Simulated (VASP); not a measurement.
Level of theory: LDA (Ceperley-Alder, Perdew-Zunger), VASP's LDA PAW potentials (set 64) (plane waves; VASP 6.6.1).

The input files of a VASP run:

File POSCAR:
```
BAs
1.0
  3.2548299139   0.0000000000   0.0000000000
  0.0000000000   3.2548299139   0.0000000000
  0.0000000000   0.0000000000   4.8151457429
B As
2 2
Direct
  0.0000000000   0.0000000000   0.0000000000
  0.5000000000   0.5000000000   0.5000000000
  0.5000000000   0.0000000000   0.2500000000
  0.0000000000   0.5000000000   0.7500000000
```

### KPOINTS
```
Automatic mesh
0
Gamma
7 7 5
0 0 0
```

**INCAR**
```
# general
SYSTEM              = BAs
PREC                = Accurate
ENCUT               = 620
LREAL               = .FALSE.
LASPH               = .TRUE.

# electronic loop
EDIFF               = 1E-6
NELM                = 100
ALGO                = Normal
LMAXMIX             = 4

# smearing
ISMEAR              = 0
SIGMA               = 0.05

# ions
IBRION              = 2
NSW                 = 30
ISIF                = 3
EDIFFG              = -0.01

# output
LWAVE               = .FALSE.
LCHARG              = .FALSE.

# other
LATTICE_CONSTRAINTS = .FALSE. .FALSE. .TRUE.
```

POTCAR, in this order: B As (LDA.64 set). Program: vasp_std.

What VASP printed:

### OSZICAR
```
       N       E                     dE             d eps       ncg     rms          rms(c)
DAV:   1     0.546460969267E+02    0.54646E+02   -0.79483E+03   720   0.137E+03
DAV:   2    -0.238412980197E+02   -0.78487E+02   -0.72651E+02  1072   0.189E+02
DAV:   3    -0.274539549663E+02   -0.36127E+01   -0.35806E+01   928   0.435E+01
DAV:   4    -0.274887233236E+02   -0.34768E-01   -0.34676E-01   928   0.428E+00
DAV:   5    -0.274892750148E+02   -0.55169E-03   -0.55104E-03   900   0.465E-01    0.782E+00
DAV:   6    -0.259727682056E+02    0.15165E+01   -0.29189E+00   872   0.106E+01    0.374E+00
DAV:   7    -0.257785862004E+02    0.19418E+00   -0.47497E-01   988   0.435E+00    0.126E+00
DAV:   8    -0.257501763009E+02    0.28410E-01   -0.41220E-02   848   0.145E+00    0.195E-01
DAV:   9    -0.257500089667E+02    0.16733E-03   -0.18735E-03   912   0.334E-01    0.724E-02
DAV:  10    -0.257500177321E+02   -0.87654E-05   -0.33829E-04   852   0.107E-01    0.300E-02
DAV:  11    -0.257500116919E+02    0.60403E-05   -0.30609E-05   912   0.430E-02    0.172E-02
DAV:  12    -0.257500114498E+02    0.24202E-06   -0.27996E-06   796   0.105E-02
   1 F= -.25750011E+02 E0= -.25750011E+02  d E =-.257500E+02
```

File OUTCAR:
```
------------------------ aborting loop because EDIFF is reached ----------------------------------------
  FORCE on cell =-STRESS in cart. coord.  units (eV):
  Direction    XX          YY          ZZ          XY          YZ          ZX
  --------------------------------------------------------------------------------------
  Total        3.4108188      3.4108188      0.0011186      0.0000000      0.0000000      0.0000000
  in kB      107.1280482    107.1280482      0.0351335      0.0000000      0.0000000      0.0000000
  external PRESSURE =      71.4304100 kB  Pullay stress =       0.0000000 kB
  volume of cell :       51.01
      direct lattice vectors                 reciprocal lattice vectors
     3.254829914  0.000000000  0.000000000     0.307235716  0.000000000  0.000000000
     0.000000000  3.254829914  0.000000000     0.000000000  0.307235716  0.000000000
     0.000000000  0.000000000  4.815145743     0.000000000  0.000000000  0.207678034
  FREE ENERGIE OF THE ION-ELECTRON SYSTEM (eV)
  ---------------------------------------------------
  free  energy   TOTEN  =       -25.7500114498 eV

  energy  without entropy=      -25.7500114498  energy(sigma->0) =      -25.75001145

 reached required accuracy - stopping structural energy minimisation
```
(Selected blocks of OUTCAR.)

**OUTCAR**
```
 val. band max:        7.0869662606   @ k =   0.0000   0.0000   0.0000

 cond. band min:       7.8101680545   @ k =   0.4286   0.4286   0.0000


 Fermi energy:         7.3248065603

 k-point     1 :       0.0000    0.0000    0.0000
  band No.  band energies     occupation
      1      -9.0658      2.00000
      2      -4.8503      2.00000
      3      -2.1321      2.00000
      4       2.8800      2.00000
      5       2.8800      2.00000
      6       6.6085      2.00000
      7       7.0870      2.00000
      8       7.0870      2.00000
      9       8.6252      0.00000
     10       8.6255      0.00000
     11      10.1831      0.00000
     12      10.1831      0.00000

 k-point     2 :       0.1429    0.0000    0.0000
  band No.  band energies     occupation
      1      -8.8223      2.00000
      2      -4.7616      2.00000
      3      -1.9518      2.00000
      4       1.6405      2.00000
      5       3.0955      2.00000
      6       5.4386      2.00000
      7       5.6823      2.00000
      8       6.9618      2.00000
      9       8.8451      0.00000
     10      10.4418      0.00000
     11      10.4536      0.00000
     12      10.5164      0.00000

 k-point     3 :       0.2857    0.0000    0.0000
  band No.  band energies     occupation
      1      -8.1062      2.00000
      2      -4.8000      2.00000
      3      -1.5098      2.00000
      4       0.3036      2.00000
      5       2.9574      2.00000
      6       3.7137      2.00000
      7       3.8406      2.00000
      8       6.5068      2.00000
      9       9.4849      0.00000
     10      11.1038      0.00000
     11      11.2079      0.00000
     12      12.1573      0.00000

 k-point     4 :       0.4286    0.0000    0.0000
  band No.  band energies     occupation
      1      -6.9805      2.00000
      2      -5.6633      2.00000
      3      -0.7496      2.00000
      4       0.6588      2.00000
      5       0.7899      2.00000
      6       2.0371      2.00000
...
```

The compound is BAs in the zinc blende structure. This cell is a film held at an in-plane strain of -3 % and -3 %.
